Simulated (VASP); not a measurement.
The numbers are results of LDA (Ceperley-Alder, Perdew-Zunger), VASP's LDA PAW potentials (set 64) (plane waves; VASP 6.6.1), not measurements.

Input for VASP

### INCAR
```
SYSTEM = SrTe
PREC = Accurate
ENCUT = 400
EDIFF = 1E-8
NELM = 100
ALGO = Normal
LREAL = .FALSE.
LASPH = .TRUE.
ISMEAR = 0
SIGMA = 0.05
LMAXMIX = 4
LWAVE = .FALSE.
LCHARG = .FALSE.
IBRION = 1
ISIF = 2
NSW = 30
EDIFFG = -0.001
```

### KPOINTS
```
Automatic
0
Gamma
6 6 6
0 0 0
```

POSCAR:
```
SrTe
1
    0.0000000000     3.2673162295     3.2673162295
    3.2673162295     0.0000000000     3.2673162295
    3.2673162295     3.2673162295     0.0000000000
Sr Te
1 1
Direct
  0.0000000000   0.0000000000   0.0000000000
  0.5000000000   0.5000000000   0.5000000000
```

POTCAR, in this order: Sr_sv Te (LDA.64 set). Program: vasp_std.

Output of the run:

OUTCAR:
```
 ion  position               nearest neighbor table
   1  0.000  0.000  0.000-   2 3.27   2 3.27   2 3.27   2 3.27   2 3.27   2 3.27
   2  0.500  0.500  0.500-   1 3.27   1 3.27   1 3.27   1 3.27   1 3.27   1 3.27
  LATTYP: Found a face centered cubic cell.
 ALAT       =     6.5346324590
 Subroutine PRICEL returns:
 Original cell was already a primitive cell.
 Subroutine GETGRP returns: Found 48 space group operations
The static configuration has the point symmetry O_h .
The dynamic configuration has the point symmetry O_h .
 Subroutine INISYM returns: Found 48 space group operations
 Subroutine IBZKPT returns following result:
 Found     16 irreducible k-points:

 Following reciprocal coordinates:
            Coordinates               Weight
  0.000000  0.000000  0.000000      1.000000
  0.166667  0.000000  0.000000      8.000000
  0.333333  0.000000  0.000000      8.000000
  0.500000  0.000000  0.000000      4.000000
  0.166667  0.166667  0.000000      6.000000
  0.333333  0.166667  0.000000     24.000000
  0.500000  0.166667  0.000000     24.000000
 -0.333333  0.166667  0.000000     24.000000
 -0.166667  0.166667  0.000000     12.000000
  0.333333  0.333333  0.000000      6.000000
  0.500000  0.333333  0.000000     24.000000
 -0.333333  0.333333  0.000000     12.000000
  0.500000  0.500000  0.000000      3.000000
  0.500000  0.333333  0.166667     24.000000
 -0.333333  0.333333  0.166667     24.000000
 -0.333333  0.500000  0.166667     12.000000
   k-points           NKPTS =     16   k-points in BZ     NKDIM =     16   number of bands    NBANDS=     12
   number of dos      NEDOS =    301   number of ions     NIONS =      2
   total plane-waves  NPLWV =  27000
   dimension x,y,z NGX =    30 NGY =   30 NGZ =   30
   dimension x,y,z NGXF=    60 NGYF=   60 NGZF=   60
   ions per type =               1   1
   PREC   = accura    normal or accurate (medium, high low for compatibility)
   ISTART =      0    job   : 0-new  1-cont  2-samecut
...
```

OSZICAR:
```
       N       E                     dE             d eps       ncg     rms          rms(c)
DAV:   1     0.575486687986E+02    0.57549E+02   -0.60237E+03   384   0.941E+02
DAV:   2    -0.575826087305E+01   -0.63307E+02   -0.60403E+02   472   0.186E+02
DAV:   3    -0.927420424209E+01   -0.35159E+01   -0.34990E+01   544   0.397E+01
DAV:   4    -0.939784195473E+01   -0.12364E+00   -0.12357E+00   564   0.742E+00
DAV:   5    -0.939990410056E+01   -0.20621E-02   -0.20620E-02   540   0.918E-01    0.176E+01
DAV:   6    -0.927913282836E+01    0.12077E+00   -0.18596E-01   456   0.252E+00    0.106E+01
DAV:   7    -0.925980985726E+01    0.19323E-01   -0.19079E-01   560   0.288E+00    0.776E-01
DAV:   8    -0.925625453984E+01    0.35553E-02   -0.25576E-02   472   0.812E-01    0.253E-01
DAV:   9    -0.925638691473E+01   -0.13237E-03   -0.93770E-04   488   0.230E-01    0.720E-02
DAV:  10    -0.925640970860E+01   -0.22794E-04   -0.64302E-05   568   0.517E-02    0.232E-02
DAV:  11    -0.925641264017E+01   -0.29316E-05   -0.38281E-06   488   0.154E-02    0.105E-02
DAV:  12    -0.925641265691E+01   -0.16742E-07   -0.45025E-07   604   0.384E-03    0.480E-03
DAV:  13    -0.925641268379E+01   -0.26887E-07   -0.68065E-08   496   0.150E-03    0.847E-04
DAV:  14    -0.925641268735E+01   -0.35518E-08   -0.55648E-09   332   0.692E-04
   1 F= -.92564127E+01 E0= -.92564127E+01  d E =-.925641E+01
```

OUTCAR:
```
------------------------ aborting loop because EDIFF is reached ----------------------------------------
  FORCE on cell =-STRESS in cart. coord.  units (eV):
  Direction    XX          YY          ZZ          XY          YZ          ZX
  --------------------------------------------------------------------------------------
  Total        0.0020323      0.0020323      0.0020323     -0.0000000      0.0000000     -0.0000000
  in kB        0.0466770      0.0466770      0.0466770     -0.0000000      0.0000000     -0.0000000
  external PRESSURE =       0.0466770 kB  Pullay stress =       0.0000000 kB
  volume of cell :       69.76
      direct lattice vectors                 reciprocal lattice vectors
     0.000000000  3.267316230  3.267316230    -0.153030795  0.153030795  0.153030795
     3.267316230  0.000000000  3.267316230     0.153030795 -0.153030795  0.153030795
     3.267316230  3.267316230  0.000000000     0.153030795  0.153030795 -0.153030795
 POSITION                                       TOTAL-FORCE (eV/Angst)
 -----------------------------------------------------------------------------------
      0.00000      0.00000      0.00000        -0.000000      0.000000     -0.000000
      3.26732      3.26732      3.26732         0.000000     -0.000000      0.000000
 -----------------------------------------------------------------------------------
    total drift:                               -0.000000      0.000000      0.000000
  FREE ENERGIE OF THE ION-ELECTRON SYSTEM (eV)
  ---------------------------------------------------
  free  energy   TOTEN  =        -9.2564126873 eV

  energy  without entropy=       -9.2564126873  energy(sigma->0) =       -9.25641269

 reached required accuracy - stopping structural energy minimisation
```
(Selected blocks of OUTCAR.)

### OUTCAR
```
 val. band max:        3.1267538204   @ k =   0.0000   0.0000   0.0000

 cond. band min:       4.5397525669   @ k =   0.5000   0.5000   0.0000


 Fermi energy:         3.4500694853

 k-point     1 :       0.0000    0.0000    0.0000
  band No.  band energies     occupation
      1     -31.2407      2.00000
      2     -13.3496      2.00000
      3     -13.3496      2.00000
      4     -13.3496      2.00000
      5      -7.1022      2.00000
      6       3.1268      2.00000
      7       3.1268      2.00000
      8       3.1268      2.00000
      9       6.0229      0.00000
     10       6.2054      0.00000
     11       6.2054      0.00000
     12       6.2054      0.00000

 k-point     2 :       0.1667    0.0000    0.0000
  band No.  band energies     occupation
      1     -31.2391      2.00000
      2     -13.3958      2.00000
      3     -13.3514      2.00000
      4     -13.3514      2.00000
      5      -6.9257      2.00000
      6       1.9883      2.00000
      7       2.7012      2.00000
      8       2.7012      2.00000
      9       6.1425      0.00000
     10       6.5847      0.00000
     11       6.5847      0.00000
     12       7.4443      0.00000

 k-point     3 :       0.3333    0.0000    0.0000
  band No.  band energies     occupation
      1     -31.2359      2.00000
      2     -13.4843      2.00000
      3     -13.3549      2.00000
      4     -13.3549      2.00000
      5      -6.5441      2.00000
      6       0.5887      2.00000
      7       2.1020      2.00000
      8       2.1020      2.00000
      9       6.4282      0.00000
     10       7.5146      0.00000
     11       7.5146      0.00000
     12       8.8826      0.00000

 k-point     4 :       0.5000    0.0000    0.0000
  band No.  band energies     occupation
      1     -31.2343      2.00000
      2     -13.5267      2.00000
      3     -13.3566      2.00000
      4     -13.3566      2.00000
      5      -6.3334      2.00000
      6       0.0244      2.00000
...
```

Unless said otherwise, spin-orbit coupling is left out, though it shifts the bands of the heavy elements here.

The compound is SrTe in the rock salt structure. It was relaxed first, which changed the volume by -6 %. The start is the result of an earlier pass.
